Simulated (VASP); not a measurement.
OSZICAR of a VASP run on CsBr (CsCl type):

**OSZICAR**
```
       N       E                     dE             d eps       ncg     rms          rms(c)
DAV:   1     0.100513218192E+03    0.10051E+03   -0.66749E+03   480   0.112E+03
DAV:   2     0.144177219151E+01   -0.99071E+02   -0.92424E+02   724   0.183E+02
DAV:   3    -0.621479215360E+01   -0.76566E+01   -0.76285E+01   592   0.574E+01
DAV:   4    -0.629485929656E+01   -0.80067E-01   -0.80019E-01   568   0.703E+00
DAV:   5    -0.629555916192E+01   -0.69987E-03   -0.69976E-03   588   0.648E-01    0.180E+00
DAV:   6    -0.605688589252E+01    0.23867E+00   -0.36282E-01   544   0.306E+00    0.110E+00
DAV:   7    -0.601756299837E+01    0.39323E-01   -0.18158E-01   592   0.221E+00    0.586E-01
DAV:   8    -0.602041314679E+01   -0.28501E-02   -0.12278E-02   544   0.790E-01    0.924E-02
DAV:   9    -0.602084597825E+01   -0.43283E-03   -0.21376E-03   592   0.290E-01    0.771E-02
DAV:  10    -0.602090194554E+01   -0.55967E-04   -0.14240E-04   540   0.100E-01    0.120E-02
DAV:  11    -0.602090841199E+01   -0.64664E-05   -0.30801E-05   584   0.365E-02    0.456E-03
DAV:  12    -0.602090832295E+01    0.89041E-07   -0.65355E-06   556   0.163E-02    0.116E-03
DAV:  13    -0.602090833357E+01   -0.10622E-07   -0.16937E-07   496   0.333E-03
   1 F= -.64452806E+01 E0= -.64452806E+01  d E =-.101009E-16
```

Problem. Which electronic solver shows in the log?

Solution. It is blocked Davidson (ALGO = Normal, or the opening steps of other solvers). The INCAR had ALGO = Normal.

Problem. Can the final energy be trusted as converged?

Solution. Self-consistency was reached. It stopped with EDIFF = 1E-7, NELM = 100 (PBE GGA with D3 dispersion (Becke-Johnson damping), plane waves, VASP's PBE PAW potentials (set 64)).

The compound is CsBr in the CsCl type structure. This cell is one point of a volume scan, at 1.03 of the reference volume.
